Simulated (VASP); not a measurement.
All values below come from LDA (Ceperley-Alder, Perdew-Zunger), VASP's LDA PAW potentials (set 64) (plane waves; VASP).

VASP input:

File POSCAR:
```
MgBr2
1
    3.7580048499    -0.0000000000    -0.0000000000
   -1.8790024250     3.2545276543     0.0000000000
   -0.0000000000     0.0000000000     6.0804993585
Mg Br
1 2
Direct
  1.0000000000   0.0000000000   0.0000000000
  0.3333330000   0.6666670000   0.2452635297
  0.6666670000   0.3333330000   0.7547364703
```

**INCAR**
```
SYSTEM = MgBr2
PREC = Accurate; ENCUT = 400; LREAL = F
LASPH = T; NBANDS = 36
EDIFF = 1E-7; NELM = 100; ALGO = Normal
LMAXMIX = 4
ISMEAR = 0; SIGMA = 0.01
LWAVE = F; LCHARG = F; NEDOS = 1001
LOPTICS = T; CSHIFT = 0.1
```

**KPOINTS**
```
Regular mesh
0
Gamma
  9 9 5
```

POTCAR, in this order: Mg Br (LDA.64 set). Program: vasp_std.

Output

OSZICAR:
```
       N       E                     dE             d eps       ncg     rms          rms(c)
DAV:   1     0.622869747859E+02    0.62287E+02   -0.46062E+03  3672   0.294E+02
DAV:   2    -0.741067072645E+01   -0.69698E+02   -0.65093E+02  4416   0.831E+01
DAV:   3    -0.108931153389E+02   -0.34824E+01   -0.34474E+01  4452   0.182E+01
DAV:   4    -0.109124767652E+02   -0.19361E-01   -0.19359E-01  4280   0.145E+00
DAV:   5    -0.109125991924E+02   -0.12243E-03   -0.12243E-03  4288   0.114E-01    0.432E+00
DAV:   6    -0.107261966020E+02    0.18640E+00   -0.42016E-02  4044   0.924E-01    0.273E+00
DAV:   7    -0.106886504476E+02    0.37546E-01   -0.43023E-02  4264   0.761E-01    0.749E-01
DAV:   8    -0.106858291496E+02    0.28213E-02   -0.43315E-03  4004   0.231E-01    0.148E-01
DAV:   9    -0.106857424956E+02    0.86654E-04   -0.40791E-04  4304   0.662E-02    0.441E-02
DAV:  10    -0.106857398584E+02    0.26372E-05   -0.14225E-05  4252   0.116E-02    0.263E-02
DAV:  11    -0.106857389873E+02    0.87116E-06   -0.34301E-06  4288   0.576E-03    0.414E-03
DAV:  12    -0.106857389497E+02    0.37528E-07   -0.35832E-07  4216   0.193E-03
   1 F= -.10685739E+02 E0= -.10685739E+02  d E =-.138609E-20
 imaginary and real dielectric function
```

**OUTCAR**
```
------------------------ aborting loop because EDIFF is reached ----------------------------------------
  FORCE on cell =-STRESS in cart. coord.  units (eV):
  Direction    XX          YY          ZZ          XY          YZ          ZX
  --------------------------------------------------------------------------------------
  Total       -0.0351020     -0.0351020     -0.0001438      0.0000000      0.0000000     -0.0000000
  in kB       -0.7562378     -0.7562378     -0.0030987      0.0000000      0.0000000     -0.0000000
  external PRESSURE =      -0.5051915 kB  Pullay stress =       0.0000000 kB
  volume of cell :       74.37
      direct lattice vectors                 reciprocal lattice vectors
     3.758004850  0.000000000  0.000000000     0.266098645  0.153632125  0.000000000
    -1.879002425  3.254527654  0.000000000     0.000000000  0.307264250  0.000000000
     0.000000000  0.000000000  6.080499359     0.000000000  0.000000000  0.164460177
 POSITION                                       TOTAL-FORCE (eV/Angst)
 -----------------------------------------------------------------------------------
      0.00000      0.00000      0.00000         0.000000      0.000000      0.000000
     -0.00000      2.16969      1.49132        -0.000000      0.000000     -0.002958
      1.87900      1.08484      4.58917         0.000000      0.000000      0.002958
 -----------------------------------------------------------------------------------
    total drift:                                0.000000     -0.000000      0.000000
  FREE ENERGIE OF THE ION-ELECTRON SYSTEM (eV)
  ---------------------------------------------------
  free  energy   TOTEN  =       -10.6857389497 eV

  energy  without entropy=      -10.6857389497  energy(sigma->0) =      -10.68573895

 plasma frequency squared (from intraband transitions) (eV^2)
  --------------------------------------------------------------------------------------
       0.000      -0.000       0.000
      -0.000       0.000       0.000
       0.000       0.000       0.000

 plasma frequency squared (from interband transitions, int dw w eps(2)(w)) (eV^2)
  --------------------------------------------------------------------------------------
     278.280       0.000      -0.000      -0.000      -0.000       0.000
      -0.000       0.000     278.280       0.000       0.000      -0.000
      -0.000      -0.000       0.000       0.000     277.963       0.000
```
(Selected blocks of OUTCAR.)

### OUTCAR
```
 val. band max:        0.8338493346   @ k =   0.0000   0.0000   0.0000

 cond. band min:       5.0023310653   @ k =   0.0000   0.0000   0.0000


 Fermi energy:         0.8945505545

 k-point     1 :       0.0000    0.0000    0.0000
  band No.  band energies     occupation
      1     -13.3852      2.00000
      2     -12.5847      2.00000
      3      -3.0696      2.00000
      4       0.1525      2.00000
      5       0.1525      2.00000
      6       0.6252      2.00000
      7       0.6252      2.00000
      8       0.8338      2.00000
      9       5.0023      0.00000
     10       6.4808      0.00000
     11       9.5878      0.00000
     12       9.5879      0.00000
     13      10.3347      0.00000
     14      10.9003      0.00000
     15      10.9003      0.00000
     16      12.4151      0.00000
     17      12.5528      0.00000
     18      12.5529      0.00000
     19      14.4047      0.00000
     20      14.5735      0.00000
     21      14.5735      0.00000
     22      15.2322      0.00000
     23      15.6900      0.00000
     24      20.9783      0.00000
     25      21.7137      0.00000
     26      21.7137      0.00000
     27      21.8441      0.00000
     28      21.8441      0.00000
     29      22.3862      0.00000
     30      23.1817      0.00000
     31      23.1818      0.00000
     32      24.7614      0.00000
     33      24.7615      0.00000
     34      25.6485      0.00000
     35      27.3270      0.00000
     36      31.2852      0.00000

 k-point     2 :       0.1111    0.0000    0.0000
  band No.  band energies     occupation
      1     -13.3163      2.00000
      2     -12.5530      2.00000
      3      -2.9640      2.00000
      4      -0.3388      2.00000
      5       0.0100      2.00000
      6       0.1349      2.00000
      7       0.5967      2.00000
      8       0.7813      2.00000
      9       5.6095      0.00000
     10       7.0156      0.00000
     11       8.8530      0.00000
     12       9.8207      0.00000
...
```

The structure comes from a computed database's MgBr2 entry (P-3m1); how it stands against other phases isn't given here. It was relaxed first, which changed the volume by -10 %.
